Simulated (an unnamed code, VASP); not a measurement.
# Zr2NO2 in two plane-wave programs, part 2 of 2

Wanted: the spread between two codes on one cell, functional and k mesh. The cell is taken from a series of runs on this material, whose earlier steps may have relaxed, scaled, displaced or heated it; both programs get it as it stands.

VASP 6.6.1 and the unnamed code.

So far. Step 2 (VASP: single point, LDA, pair 1): The run ends at a pressure of -1.40 GPa, with forces up to 3.6 eV/Å.

### 5. VASP: single point, LDA, pair 2

Level of this step: LDA; plane waves and PAW (N, Zr_sv, O) (VASP).

With cell and atoms fixed, the geometry can't cause a difference; cores, projectors, grids and the points listed under the comparison can. This pair takes another cell of the material, with 15 atoms against 5 for the pair before.

Input file INCAR:

```
SYSTEM = Zr2NO2
PREC = Accurate
ENCUT = 520
EDIFF = 1E-06
NELM = 120
ISMEAR = 1
SIGMA = 0.15
LREAL = .FALSE.
ALGO = Normal
GGA = PW92
NBANDS = 76
LASPH = .TRUE.
LORBIT = 11
LWAVE = .FALSE.
LCHARG = .FALSE.
ISIF = 2
LDIPOL = .TRUE.
IDIPOL = 3
DIPOL = 0.5 0.5 0.307
LVHAR = .TRUE.
GGA_COMPAT = .FALSE.
NELMDL = -8
KPAR = 4
```

Input file POSCAR:

```
Zr2NO2
1.0
    3.2106202781      0.0000000000      0.0000000000
   -1.6053101391      8.3414361682      0.0000000000
    0.0000000000      0.0000000000     32.6000000000
N Zr O
3 6 6
Direct
    0.6666666667      0.3333333333      0.3067484663
    0.3333333333      0.6666666667      0.3067484663
    1.0000000000      0.0000000000      0.3067484663
    0.1111111111      0.2222222222      0.3476674170
    0.7777777778      0.5555555556      0.3476674170
    0.4444444444      0.8888888889      0.3476674170
    0.5555555555      0.1111111111      0.2658295156
    0.2222222222      0.4444444444      0.2658295156
    0.8888888889      0.7777777778      0.2658295156
    0.5555555555      0.1111111111      0.3770165888
    0.2222222222      0.4444444444      0.3770165888
    0.8888888889      0.7777777778      0.3770165888
    0.1111111111      0.2222222222      0.2364803438
    0.7777777778      0.5555555556      0.2364803438
    0.4444444444      0.8888888889      0.2364803438
```

Input file KPOINTS:

```
Automatic mesh
0
Gamma
12 12 1
0 0 0
```

PAW data sets: N, Zr_sv and O (LDA family, release 64).

Launch:

```
$ mpirun -np 4 vasp_std
```

Numbers of over 12 decimals in the logs are rounded to 6 here.

What it wrote:

```text
[banner, memory and clock lines left out]
running    4 mpi-ranks, on    1 nodes
[...]
[... a notice as in an earlier step ...]

 LDA part: xc-table for (Slater(with rela. corr.)+PW92), standard interpolation
 POSCAR, INCAR and KPOINTS ok, starting setup
[...]
entering main loop
       N       E                     dE             d eps       ncg     rms          rms(c)
DAV:   1     0.133994250869E+04    0.13399E+04   -0.58398E+04  8176   0.132E+03
DAV:   2     0.467308549223E+01   -0.13353E+04   -0.13125E+04  9032   0.375E+02
DAV:   3    -0.170133960356E+03   -0.17481E+03   -0.17301E+03  8096   0.126E+02
DAV:   4    -0.183376096914E+03   -0.13242E+02   -0.13204E+02 11480   0.338E+01
[...]
DAV:  26    -0.157309125735E+03   -0.27032E-05   -0.36694E-08  3960   0.577E-04    0.220E-04
DAV:  27    -0.157309127794E+03   -0.20591E-05   -0.37761E-08  4340   0.437E-04    0.103E-04
DAV:  28    -0.157309128717E+03   -0.92374E-06    0.15102E-09  3808   0.296E-04
   1 F= -.15730913E+03 E0= -.15730719E+03  d E =-.581527E-02
```

Hardware: 4 MPI ranks of AMD EPYC 7R43 (Zen 3), shared host.

From OUTCAR (step 5):

```text
  Total        0.5826642      0.8143643      0.4634501     -0.0000000      0.1899252     -0.0000000
  in kB        1.0692557      1.4944519      0.8504841     -0.0000000      0.3485346     -0.0000000
  external PRESSURE =       1.1380639 kB  Pullay stress =       0.0000000 kB

 POSITION                                       TOTAL-FORCE (eV/Angst)
 -----------------------------------------------------------------------------------
      1.60531      2.78048     10.00000        -0.000000     -0.000000     -0.000000
     -0.00000      5.56096     10.00000        -0.000000     -0.000000     -0.000000
      0.00000      0.00000     10.00000         0.000000     -0.000000     -0.000000
     -0.00000      1.85365     11.33396         0.000000     -0.041141     -0.032090
      1.60531      4.63413     11.33396         0.000000     -0.041141     -0.032090
     -0.00000      7.41461     11.33396         0.000000     -0.041141     -0.032090
      1.60531      0.92683      8.66604        -0.000000      0.041141      0.032090
     -0.00000      3.70730      8.66604        -0.000000      0.041141      0.032090
      1.60531      6.48778      8.66604        -0.000000      0.041141      0.032090
      1.60531      0.92683     12.29074        -0.000000      0.037769      0.068505
     -0.00000      3.70730     12.29074        -0.000000      0.037769      0.068505
      1.60531      6.48778     12.29074        -0.000000      0.037769      0.068505
     -0.00000      1.85365      7.70926         0.000000     -0.037769     -0.068505
      1.60531      4.63413      7.70926         0.000000     -0.037769     -0.068505
     -0.00000      7.41461      7.70926         0.000000     -0.037769     -0.068505
 -----------------------------------------------------------------------------------
    total drift:                               -0.000030     -0.000003      0.000203

  FREE ENERGIE OF THE ION-ELECTRON SYSTEM (eV)
  ---------------------------------------------------
  free  energy   TOTEN  =      -157.3091287175 eV

  energy  without entropy=     -157.3033134461  energy(sigma->0) =     -157.30719029

[... 3 further parts left out ...]
[key lines of the parts left out:]
E-fermi :  -2.0427
```

The run ends at a pressure of 0.11 GPa, with forces up to 0.078 eV/Å.

### 6. The unnamed code: single point, LDA, pair 2

The same cell, functional (in two slightly different forms), mesh and smearing now go to the unnamed code, which takes its cutoff from its data sets.

The cell is taken from a series of runs on this material, whose earlier steps may have relaxed, scaled, displaced or heated it; both programs get it as it stands.

Input file input.yaml:

```yaml
crystal:
  lattice:
    - [3.2106202781, 0.0, 0.0]
    - [-1.6053101391, 8.3414361682, 0.0]
    - [0.0, 0.0, 32.6]
  atoms:
    - { symbol: "N", position: [0.6666666667, 0.3333333333, 0.3067484663] }
    - { symbol: "N", position: [0.3333333333, 0.6666666667, 0.3067484663] }
    - { symbol: "N", position: [0.0, 0.0, 0.3067484663] }
    - { symbol: Zr, position: [0.1111111111, 0.2222222222, 0.347667417] }
    - { symbol: Zr, position: [0.7777777778, 0.5555555556, 0.347667417] }
    - { symbol: Zr, position: [0.4444444444, 0.8888888889, 0.347667417] }
    - { symbol: Zr, position: [0.5555555556, 0.1111111111, 0.2658295155] }
    - { symbol: Zr, position: [0.2222222222, 0.4444444444, 0.2658295155] }
    - { symbol: Zr, position: [0.8888888889, 0.7777777778, 0.2658295155] }
    - { symbol: O, position: [0.5555555556, 0.1111111111, 0.3770165888] }
    - { symbol: O, position: [0.2222222222, 0.4444444444, 0.3770165888] }
    - { symbol: O, position: [0.8888888889, 0.7777777778, 0.3770165888] }
    - { symbol: O, position: [0.1111111111, 0.2222222222, 0.2364803437] }
    - { symbol: O, position: [0.7777777778, 0.5555555556, 0.2364803437] }
    - { symbol: O, position: [0.4444444444, 0.8888888889, 0.2364803437] }
  periodic: [true, true, false]
kpoints:
  mp_grid: { grid: [12, 12, 1] }
hamiltonian:
  xc: lda
scf:
  occupations: { method: methfessel_paxton, width: 0.15 }
output:
  forces: true
  stress: true
  eigenvalues: true
```

Launch:

```
$ dft run input.yaml --threads 8 --pin off --max-ram 14336MiB --backend cpu --events-out ev --progress --plain --runs-dir out
```

What it wrote:

```text
[...]
Crystal: 15 atoms, lattice volume = 873.067 Å³
Basis set: ecut = 420 eV, 17103 PW (Γ)
Bands: 77, of which v1, the nominal top of the filled ones, is band 62 counted from 1 (61 counted from 0)
Symmetry: 12 space group operations
[...]
k-points: 43 of 144
[...]
k-point 0: bands = [... 58 lower, -8.1114, -8.1096, -5.4869, -5.4869, -4.5553, -4.5531, -4.1648, -3.1314, ... 11 higher]
  k-point 1: bands = [... 58 lower, -8.1584, -8.1312, -5.5315, -5.4351, -4.5495, -4.5248, -4.1816, -3.2147, ... 11 higher]
  k-point 2: bands = [... 58 lower, -8.2947, -8.1877, -5.5683, -5.3759, -4.5557, -4.4433, -4.2039, -3.3218, ... 11 higher]
  k-point 42: bands = [... 58 lower, -8.6836, -8.6836, -5.4135, -5.4135, -4.5643, -3.7673, -3.0665, -3.0665, ... 11 higher]
[key lines of the parts left out:]
SCF converged after 7 iterations
Free energy (F): -28942.608377 eV
Fermi energy:    -5.021397 eV
P = ½ c Tr σ = -0.0504 N/m
```

It took 24 s on 8 threads of Arm Neoverse V1, shared host; peak memory 4.5 GiB.

### 7. Differences

Forces on 7 of the 15 atoms, those with the largest forces and the largest differences (eV/Å; atoms numbered as in POSCAR):

| atom | unnamed code x, y, z | VASP x, y, z |
| --- | --- | --- |
| Zr4 | 0.000, -0.041, -0.027 | 0.000, -0.041, -0.032 |
| O10 | 0.000, 0.038, 0.024 | 0.000, 0.038, 0.069 |
| O11 | 0.000, 0.038, 0.024 | 0.000, 0.038, 0.069 |
| O12 | 0.000, 0.038, 0.024 | 0.000, 0.038, 0.069 |
| O13 | 0.000, -0.038, -0.024 | 0.000, -0.038, -0.069 |
| O14 | 0.000, -0.038, -0.024 | 0.000, -0.038, -0.069 |
| O15 | 0.000, -0.038, -0.024 | 0.000, -0.038, -0.069 |

The forces differ by 16 meV/Å r.m.s., which is 47.1 % of the r.m.s. force of 0.034 eV/Å (both taken over all components). Where the cell holds vacuum, a pressure given here is an average over it and none of the material.

### 8. The unnamed code: single point, LDA, pair 3

With cell and atoms fixed, the geometry can't cause a difference; cores, projectors, grids and the points listed under the comparison can.

The cell is taken from a series of runs on this material, whose earlier steps may have relaxed, scaled, displaced or heated it; both programs get it as it stands.

Input file input.yaml:

```yaml
crystal:
  lattice:
    - [3.2106202781, 0.0, 0.0]
    - [-1.6053101391, 8.3414361682, 0.0]
    - [0.0, 0.0, 32.6]
  atoms:
    - { symbol: "N", position: [0.6690431943, 0.3380863885, 0.3065858865] }
    - { symbol: "N", position: [0.3333333711, 0.6666667421, 0.3067484637] }
    - { symbol: "N", position: [-0.0023764791, -0.0047529582, 0.3069110427] }
    - { symbol: Zr, position: [0.1106658921, 0.2213317843, 0.3471103893] }
    - { symbol: Zr, position: [0.7766014404, 0.5532028808, 0.3480378698] }
    - { symbol: Zr, position: [0.4460659581, 0.8921319163, 0.3478540053] }
    - { symbol: Zr, position: [0.5560007174, 0.1120014349, 0.2663865469] }
    - { symbol: Zr, position: [0.2206006969, 0.4412013939, 0.265642942] }
    - { symbol: Zr, position: [0.8900651935, 0.7801303869, 0.2654590509] }
    - { symbol: O, position: [0.5558793191, 0.1117586382, 0.3776090032] }
    - { symbol: O, position: [0.2236930768, 0.4473861536, 0.3771495893] }
    - { symbol: O, position: [0.8870943241, 0.7741886483, 0.3762911788] }
    - { symbol: O, position: [0.1107874142, 0.2215748284, 0.2358879469] }
    - { symbol: O, position: [0.7795723607, 0.5591447215, 0.2372057464] }
    - { symbol: O, position: [0.4429736235, 0.885947247, 0.2363473641] }
  periodic: [true, true, false]
kpoints:
  mp_grid: { grid: [12, 12, 1] }
hamiltonian:
  xc: lda
scf:
  occupations: { method: methfessel_paxton, width: 0.15 }
output:
  forces: true
  stress: true
  eigenvalues: true
```

What it wrote:

```text
[...]
Crystal: 15 atoms, lattice volume = 873.067 Å³
Basis set: ecut = 420 eV, 17103 PW (Γ)
Bands: 77, of which v1, the nominal top of the filled ones, is band 62 counted from 1 (61 counted from 0)
Symmetry: 4 space group operations
[...]
k-points: 43 of 144
[...]
k-point 0: bands = [... 58 lower, -8.0907, -8.0748, -5.6140, -5.3569, -4.5420, -4.5364, -4.1732, -3.1744, ... 11 higher]
  k-point 1: bands = [... 58 lower, -8.1385, -8.0932, -5.6192, -5.3451, -4.5299, -4.5148, -4.1899, -3.2198, ... 11 higher]
  k-point 2: bands = [... 58 lower, -8.2713, -8.1452, -5.6314, -5.3121, -4.5339, -4.4368, -4.2122, -3.3144, ... 11 higher]
  k-point 42: bands = [... 58 lower, -8.6949, -8.6390, -5.4833, -5.4105, -4.4952, -3.7278, -3.1055, -3.0687, ... 11 higher]
[key lines of the parts left out:]
SCF converged after 9 iterations
Free energy (F): -28942.617488 eV
Fermi energy:    -5.062010 eV
P = ½ c Tr σ = 0.0016 N/m
```

Elapsed: 32 s, on 8 threads of Arm Neoverse V1, shared host; peak memory 4.5 GiB.

### 9. VASP: single point, LDA, pair 3

The same cell, functional (in two slightly different forms), mesh and smearing now go to VASP, with its own data sets.

INCAR is that of step 5.

Input file POSCAR:

```
Zr2NO2
1.0
    3.2106202781      0.0000000000      0.0000000000
   -1.6053101391      8.3414361682      0.0000000000
    0.0000000000      0.0000000000     32.6000000000
N Zr O
3 6 6
Direct
    0.6690431943      0.3380863885      0.3065858865
    0.3333333576      0.6666667151      0.3067484646
    0.9976235209      0.9952470418      0.3069110427
    0.1106659450      0.2213318898      0.3471103858
    0.7766014811      0.5532029621      0.3480378741
    0.4460659882      0.8921319763      0.3478539962
    0.5560007703      0.1120015404      0.2663865434
    0.2206007270      0.4412014539      0.2656429330
    0.8900652341      0.7801304682      0.2654590552
    0.5558793101      0.1117586200      0.3776089928
    0.2236930843      0.4473861684      0.3771495772
    0.8870943393      0.7741886785      0.3762911808
    0.1107874052      0.2215748102      0.2358879365
    0.7795723759      0.5591447517      0.2372057484
    0.4429736310      0.8859472618      0.2363473520
```

KPOINTS is that of step 5.

Launch:

```
$ mpirun -np 4 vasp_std
```

What it wrote:

```text
[... set-up lines as in an earlier step ...]
 entering main loop
       N       E                     dE             d eps       ncg     rms          rms(c)
DAV:   1     0.134302196291E+04    0.13430E+04   -0.58370E+04  8176   0.132E+03
DAV:   2     0.505263687071E+01   -0.13380E+04   -0.13149E+04  9052   0.375E+02
DAV:   3    -0.170122872074E+03   -0.17518E+03   -0.17342E+03  8056   0.126E+02
DAV:   4    -0.183382200099E+03   -0.13259E+02   -0.13220E+02 11456   0.339E+01
[...]
DAV:  29    -0.157317744484E+03   -0.16592E-05   -0.32586E-08  3960   0.452E-04    0.112E-04
DAV:  30    -0.157317745514E+03   -0.10298E-05   -0.10828E-08  3896   0.318E-04    0.103E-04
DAV:  31    -0.157317745910E+03   -0.39658E-06    0.15493E-09  3784   0.223E-04
   1 F= -.15731775E+03 E0= -.15731530E+03  d E =-.733966E-02
```

Hardware: 4 MPI ranks of AMD EPYC 7R43 (Zen 3), shared host.

From OUTCAR (step 9):

```text
  Total        0.1815475      1.3967382      0.5304764     -0.0000000      0.5182877     -0.0000000
  in kB        0.3331606      2.5631748      0.9734851     -0.0000000      0.9511173     -0.0000000
  external PRESSURE =       1.2899401 kB  Pullay stress =       0.0000000 kB

 POSITION                                       TOTAL-FORCE (eV/Angst)
 -----------------------------------------------------------------------------------
      1.60531      2.82013      9.99470         0.000000     -0.106950      0.019410
      0.00000      5.56096     10.00000         0.000000     -0.000000      0.000000
      1.60531      8.30179     10.00530        -0.000000      0.106950     -0.019410
      0.00000      1.84623     11.31580         0.000000     -0.134229     -0.193821
      1.60531      4.61451     11.34603         0.000000     -0.136680      0.109621
      0.00000      7.44166     11.34004         0.000000     -0.029683      0.107823
      1.60531      0.93425      8.68420        -0.000000      0.134229      0.193821
      0.00000      3.68025      8.65996        -0.000000      0.029683     -0.107823
      1.60531      6.50741      8.65397        -0.000000      0.136680     -0.109621
      1.60531      0.93223     12.31005        -0.000000      0.106509      0.072054
      0.00000      3.73184     12.29508        -0.000000      0.011067      0.030684
      1.60531      6.45785     12.26709        -0.000000      0.170658      0.045250
      0.00000      1.84825      7.68995         0.000000     -0.106509     -0.072054
      1.60531      4.66407      7.73291         0.000000     -0.170658     -0.045250
      0.00000      7.39007      7.70492         0.000000     -0.011067     -0.030684
 -----------------------------------------------------------------------------------
    total drift:                               -0.000051      0.000151      0.000014

  FREE ENERGIE OF THE ION-ELECTRON SYSTEM (eV)
  ---------------------------------------------------
  free  energy   TOTEN  =      -157.3177459105 eV

  energy  without entropy=     -157.3104062520  energy(sigma->0) =     -157.31529936

[... 2 parts as in an earlier step ...]

[... 1 further part left out ...]
[key lines of the parts left out:]
E-fermi :  -2.0846
```

The run ends at a pressure of 0.13 GPa, with forces up to 0.24 eV/Å.

### 10. Side by side

Forces on 9 of the 15 atoms, those with the largest forces and the largest differences (eV/Å; atoms numbered as in POSCAR):

| atom | unnamed code x, y, z | VASP x, y, z |
| --- | --- | --- |
| Zr4 | 0.000, -0.137, -0.190 | 0.000, -0.134, -0.194 |
| Zr5 | 0.000, -0.135, 0.119 | 0.000, -0.137, 0.110 |
| Zr7 | 0.000, 0.137, 0.190 | 0.000, 0.134, 0.194 |
| Zr9 | 0.000, 0.135, -0.119 | 0.000, 0.137, -0.110 |
| O10 | 0.000, 0.101, 0.027 | 0.000, 0.107, 0.072 |
| O11 | 0.000, 0.017, -0.015 | 0.000, 0.011, 0.031 |
| O12 | 0.000, 0.166, 0.004 | 0.000, 0.171, 0.045 |
| O14 | 0.000, -0.166, -0.004 | 0.000, -0.171, -0.045 |
| O15 | 0.000, -0.017, 0.015 | 0.000, -0.011, -0.031 |

The forces differ by 16 meV/Å r.m.s., which is 19.4 % of the r.m.s. force of 0.084 eV/Å (both taken over all components). Where the cell holds vacuum, a pressure given here is an average over it and none of the material.

### 11. Summary of results

- r.m.s. force difference (single point, LDA, pair 1): 0.82 % of the r.m.s. force
- r.m.s. force difference (single point, LDA, pair 2): 16 meV/Å
- r.m.s. force difference (single point, LDA, pair 3): 16 meV/Å

What this shows: The r.m.s. force difference is 16 meV/Å (single point, LDA, pair 3), beyond the 12 meV/Å picked in this series as the mark of a large difference. What causes the difference of the single point, LDA, pair 2 pair stays open here. What causes the difference of the single point, LDA, pair 3 pair stays open here. Such differences can come from data sets, numerical settings and the points named under the comparisons, not from the functional's error against experiment.

[Lines on the potential files, build, host, timing and source positions are cut from VASP's logs without a mark.]

[Logs are printed without paths, hosts, clocks, repeated set-up lines and the standing remarks that a program may print on its own settings, such as how far it seeks lower states.]

[Hosts, paths, dates, database ids (printed as entryN), source tags and the programs' standing remarks are cut or masked in the printed files.]

[VASP runs that did not converge can be left out without a line of their own.]
